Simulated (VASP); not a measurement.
Method: AM05 GGA, VASP's PBE PAW potentials (set 64) (plane waves; VASP).

VASP input:

INCAR:
```
! general
SYSTEM = Mg2Si
PREC   = Accurate
ENCUT  = 520
LREAL  = .False.
LASPH  = .True.

! electronic loop
EDIFF  = 1E-7
NELM   = 100
ALGO   = Normal

! smearing
ISMEAR = -5

! functional
GGA    = AM

! ions
ISIF   = 2

! output
LWAVE  = .False.
LCHARG = .True.
LORBIT = 11
NEDOS  = 601

! other
LEFG   = .True.
```

File KPOINTS:
```
Automatic mesh
0
Gamma
7 7 7
0 0 0
```

**POSCAR**
```
Mg2Si
1
    0.0000000000     3.1624575719     3.1624575719
    3.1624575719     0.0000000000     3.1624575719
    3.1624575719     3.1624575719     0.0000000000
Mg Si
2 1
Direct
  0.2500000000   0.2500000000   0.2500000000
  0.7500000000   0.7500000000   0.7500000000
  0.0000000000   0.0000000000   0.0000000000
```

POTCAR, in this order: Mg Si (PBE.64 set). Program: vasp_std.

The resulting files:

**OSZICAR**
```
       N       E                     dE             d eps       ncg     rms          rms(c)
DAV:   1     0.475351552257E+01    0.47535E+01   -0.27181E+03   320   0.727E+02
DAV:   2    -0.945955903579E+01   -0.14213E+02   -0.14023E+02   464   0.647E+01
DAV:   3    -0.975599289682E+01   -0.29643E+00   -0.29643E+00   400   0.104E+01
DAV:   4    -0.975796438817E+01   -0.19715E-02   -0.19715E-02   536   0.916E-01
DAV:   5    -0.975796655073E+01   -0.21626E-05   -0.21626E-05   392   0.260E-02    0.360E+00
DAV:   6    -0.930051690384E+01    0.45745E+00   -0.10752E+00   344   0.432E+00    0.204E+00
DAV:   7    -0.922761766423E+01    0.72899E-01   -0.36313E-01   400   0.272E+00    0.880E-01
DAV:   8    -0.922600220269E+01    0.16155E-02   -0.12742E-02   360   0.809E-01    0.221E-01
DAV:   9    -0.922602282501E+01   -0.20622E-04   -0.15208E-04   488   0.949E-02    0.146E-01
DAV:  10    -0.922615660307E+01   -0.13378E-03   -0.28504E-04   344   0.104E-01    0.661E-02
DAV:  11    -0.922615434434E+01    0.22587E-05   -0.30636E-06   440   0.117E-02    0.474E-02
DAV:  12    -0.922615465152E+01   -0.30718E-06   -0.18254E-05   344   0.216E-02    0.498E-03
DAV:  13    -0.922615461069E+01    0.40827E-07   -0.46706E-07   416   0.476E-03
   1 F= -.92261546E+01 E0= -.92261546E+01  d E =0.000000E+00
```

**OUTCAR**
```
------------------------ aborting loop because EDIFF is reached ----------------------------------------
  FORCE on cell =-STRESS in cart. coord.  units (eV):
  Direction    XX          YY          ZZ          XY          YZ          ZX
  --------------------------------------------------------------------------------------
  Total        0.0212572      0.0212572      0.0212572      0.0000000      0.0000000      0.0000000
  in kB        0.5384082      0.5384082      0.5384082      0.0000000      0.0000000      0.0000000
  external PRESSURE =       0.5384082 kB  Pullay stress =       0.0000000 kB
  volume of cell :       63.26
      direct lattice vectors                 reciprocal lattice vectors
     0.000000000  3.162457572  3.162457572    -0.158104888  0.158104888  0.158104888
     3.162457572  0.000000000  3.162457572     0.158104888 -0.158104888  0.158104888
     3.162457572  3.162457572  0.000000000     0.158104888  0.158104888 -0.158104888
  FREE ENERGIE OF THE ION-ELECTRON SYSTEM (eV)
  ---------------------------------------------------
  free  energy   TOTEN  =        -9.2261546107 eV

  energy  without entropy=       -9.2261546107  energy(sigma->0) =       -9.22615461

 total charge

# of ion       s       p       d       tot
------------------------------------------
    1        0.179   0.144   0.025   0.348
    2        0.179   0.144   0.025   0.348
    3        0.753   0.952   0.000   1.705
--------------------------------------------------
tot          1.112   1.240   0.049   2.401

 Electric field gradients after diagonalization (V/A^2)
 (convention: |V_zz| > |V_xx| > |V_yy|)
----------------------------------------------------------------------
 ion       V_xx      V_yy      V_zz     asymmetry (V_yy - V_xx)/ V_zz
----------------------------------------------------------------------
   1       0.000     0.000    -0.000       0.000
   2       0.000     0.000    -0.000       0.000
   3      -0.000    -0.000     0.000       0.000
```
(Selected blocks of OUTCAR.)

The compound is Mg2Si in the antifluorite structure. It was relaxed first.
